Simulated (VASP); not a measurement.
Data:

```
SnTe
1.0
    0.00000     3.20223     3.20223
    3.20223     0.00000     3.20223
    3.20223     3.20223     0.00000
Sn Te
1 1
Direct
  0.00000   0.00000   0.00000
  0.50000   0.50000   0.50000
```

Method: PBE GGA, VASP's PBE PAW potentials (set 64) (plane waves; VASP 6.6.1). Run with 480 eV cut-off, 8×8×8 Γ-centred mesh, Gaussian smearing of 0.050 eV, potentials Sn_d Te.

Unless said otherwise, spin-orbit coupling is left out, though it shifts the bands of the heavy elements here.

Each row applies one change to this cell, which was relaxed at other settings and keeps the small stress of the first row; at a fixed cut-off the stress holds a Pulay part, so it need not integrate to ΔE exactly. Stress is in GPa, positive when the cell is compressed; gaps are those on the k-mesh, and 0.00 means metallic. The mesh can miss band crossings near L, where the band edges lie, so a cell with a gap here, above all a compressed one with inverted bands, may still be a semimetal without spin-orbit coupling.

```csv
change,ΔE (meV/atom),σxx,σyy,σzz,"largest shear component, with its sign (GPa)",largest force (eV/Å),gap (eV)
none,0.0,0.12,0.12,0.12,0.00,0.000,0.04
atom 2 (Te) moved by 0.150 Å along y,-0.9,0.16,0.74,0.16,0.00,0.021,0.38
biaxial strain of +1.0 % in the yz plane,1.7,0.06,-0.99,-0.99,0.00,0.000,0.09
shear strain γ_xy = -1.5 %,0.2,0.11,0.11,0.10,0.18,0.000,0.00
biaxial strain of +4.0 % in the xy plane,___,___,___,___,___,___,___
isotropic strain of -3.0 %,___,___,___,___,___,___,___
shear strain γ_yz = +0.5 %,0.0,0.12,0.12,0.12,-0.06,0.000,0.02
uniaxial strain of -1.0 % along x,1.5,1.33,0.15,0.15,0.00,0.000,0.01
```

Question: Complete the blanks.

Answer: 
- biaxial strain of +4.0 % in the xy plane, ΔE (meV/atom): 31.3
- biaxial strain of +4.0 % in the xy plane, σxx: -3.54
- biaxial strain of +4.0 % in the xy plane, σyy: -3.54
- biaxial strain of +4.0 % in the xy plane, σzz: -0.20
- biaxial strain of +4.0 % in the xy plane, largest shear component, with its sign (GPa): 0.00
- biaxial strain of +4.0 % in the xy plane, largest force (eV/Å): 0.000
- biaxial strain of +4.0 % in the xy plane, gap (eV): 0.19
- isotropic strain of -3.0 %, ΔE (meV/atom): 39.6
- isotropic strain of -3.0 %, σxx: 4.68
- isotropic strain of -3.0 %, σyy: 4.68
- isotropic strain of -3.0 %, σzz: 4.68
- isotropic strain of -3.0 %, largest shear component, with its sign (GPa): 0.00
- isotropic strain of -3.0 %, largest force (eV/Å): 0.000
- isotropic strain of -3.0 %, gap (eV): 0.23

Failed runs are left out.

The compound is SnTe in the rock salt structure, which distorts at low temperature.
